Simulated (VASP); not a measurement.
A convergence study with VASP on Ru (space group no. 194 when undisturbed): a few settings are varied, all else stays as given below, so the limit is that of these other settings. One atom is moved off its site, so that forces are finite.

```xyz
2
Lattice="1.3509 -2.3399 0.0000 1.3509 2.3399 0.0000 0.0000 0.0000 4.2672" Properties=species:S:1:pos:R:3 pbc="T T T"
Ru     1.3509     0.7800     1.1168
Ru     1.3509    -0.7800     3.2004
```

All values below come from PBE GGA, VASP's PBE PAW potentials (set 64) (plane waves; VASP). The last row used: 300 eV cut-off, 21×21×12 Γ-centred mesh, tetrahedra with Blöchl corrections, potentials Ru_pv.

```tsv
setting	E (eV/atom)	pressure (GPa)	largest force (eV/Å)	irreducible k-points
6×6×3 mesh	…	…	…	17
7×7×4 mesh	-9.2000	6.81	0.559	28
9×9×5 mesh	…	…	…	50
11×11×6 mesh	-9.2256	6.28	0.652	84
14×14×8 mesh	-9.2272	6.28	0.672	168
17×17×9 mesh	-9.2265	6.29	0.661	261
21×21×12 mesh	-9.2273	6.24	0.668	521
```

Problem. What belongs in the gaps?

Solution. 
- 9×9×5 mesh, E (eV/atom): -9.2333
- 9×9×5 mesh, pressure (GPa): 6.23
- 9×9×5 mesh, largest force (eV/Å): 0.651
- 6×6×3 mesh, E (eV/atom): -9.1935
- 6×6×3 mesh, pressure (GPa): 7.09
- 6×6×3 mesh, largest force (eV/Å): 0.657

Left out are rungs that failed or repeat a setting and relaxations that didn't move; long series are thinned to 24 rows.

The structure is a typed Ru crystal (space group no. 194). The cell was not relaxed at this level, it is distorted from the ideal structure.
